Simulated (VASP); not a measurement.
# C₂H₂: constrained molecular dynamics, by held coordinates

C₂H₂, molecule in box, 4 atoms in the cell. PBE, constrained or biased molecular dynamics; PAW potentials C, H (PBE set).

| Held coordinates | MD steps done | Largest error of a constraint | Time (s) |
|---|---|---|---|
| R 1 2 | 40 | 0.00000500 | 145 |
| R 1 3 | 40 | 0.00000490 | 128 |
| M 1 2 3 | 40 | 0.00000500 | 129 |
| P 1 2 1 3 | 40 | 0.00000480 | 116 |
| W 1 2 1.44 9 14 | 40 | 0.00000500 | 132 |
| cX 1 | 40 | 0.00000490 | 141 |
| X 2 | 40 | 0.00000500 | 144 |
| difference of two bonds | 40 | 0.00000490 | 152 |
| norm of two bonds | 40 | 0.00000500 | 151 |
| coordination number | 40 | 0.00000500 | 120 |

Limits: the run is only 0.04 ps long, so its averages are rough.

## Input of the first row

INCAR:
```
PREC = Normal
EDIFF = 1E-5
LREAL = F
ALGO = Normal
NELMIN = 4
ISYM = 0
LWAVE = F
LCHARG = F
IBRION = 0
ISIF = 2
TEBEG = 400
POTIM = 1.0
RANDOM_SEED = 473076 0 0
ENCUT = 400
ISMEAR = 0
SIGMA = 0.02
MDALGO = 2
SMASS = 0
LBLUEOUT = T
NSW = 40
```

KPOINTS:
```
k-points
0
Gamma
  1 1 1
```

ICONST:
```
R 1 2 0
R 1 3 7
A 2 1 3 7
M 1 2 3 7
P 1 2 1 3 7
W 1 2 1.44 9 14 7
cX 1 7
X 2 7
```

POSCAR:
```
HC
1.0
    8.0000000000      0.0000000000      0.0000000000
    0.0000000000      9.5000000000      0.0000000000
    0.0000000000      0.0000000000      8.0000000000
C H
2 2
Direct
    0.5194375000      0.4429368400      0.5250500000
    0.4805625000      0.5570631500      0.4749500000
    0.5540250000      0.3414210500      0.5696125000
    0.4459750000      0.6585789500      0.4303875000
```

Commands:
```
cat potpaw_PBE.64/C/POTCAR potpaw_PBE.64/H/POTCAR > POTCAR
mpirun -np 1 vasp_gam > vasp.out
```

ICONST of row 10:
```
R 1 2 0
R 1 3 0
D 1.3 1.3 0
```

VASP 6.6.1 took 145 s on 1 core (Intel Xeon Platinum 8259CL @ 2.50GHz (Skylake/Cascade Lake)), a shared host.
